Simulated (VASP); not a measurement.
Computed with PBE GGA, VASP's PBE PAW potentials (set 64) (plane waves; VASP).

VASP input:

File POSCAR:
```
SiF4
1
   12.0000000000     0.0000000000     0.0000000000
    0.0000000000    12.5000000000     0.0000000000
    0.0000000000     0.0000000000    13.0000000000
Si F
1 4
Direct
  0.5000000000   0.5000000000   0.5000000000
  0.5761363419   0.5731063807   0.5702857244
  0.4238636581   0.4268936193   0.5702857244
  0.4238636581   0.5731063807   0.4297142756
  0.5761363419   0.4268936193   0.4297142756
```

KPOINTS:
```
K-points
0
gamma
1 1 1
0 0 0
```

### INCAR
```
ALGO = Normal
EDIFF = 1E-6
ENCUT = 450
GGA = PE
ISMEAR = 0
LASPH = T
LCHARG = F
LORBIT = 11
LREAL = Auto
LVHAR = T
LWAVE = T
NELM = 100
NELMIN = 4
PREC = Normal
SIGMA = 0.05
SYMPREC = 1E-4
SYSTEM = SiF4
```

POTCAR, in this order: Si F (PBE.64 set). Program: vasp_gam. Read from the step before: WAVECAR.

**Question.** What will the output report for the number of irreducible k-points (NKPTS), largest plane-wave count, number of space-group operations, FFT grid (NGX, NGY, NGZ)?

**Answer.** 
- number of irreducible k-points (NKPTS) = 1
- largest plane-wave count = 21118
- number of space-group operations = 4
- FFT grid (NGX, NGY, NGZ) = 64 × 70 × 70

The cell is a molecule in a box.
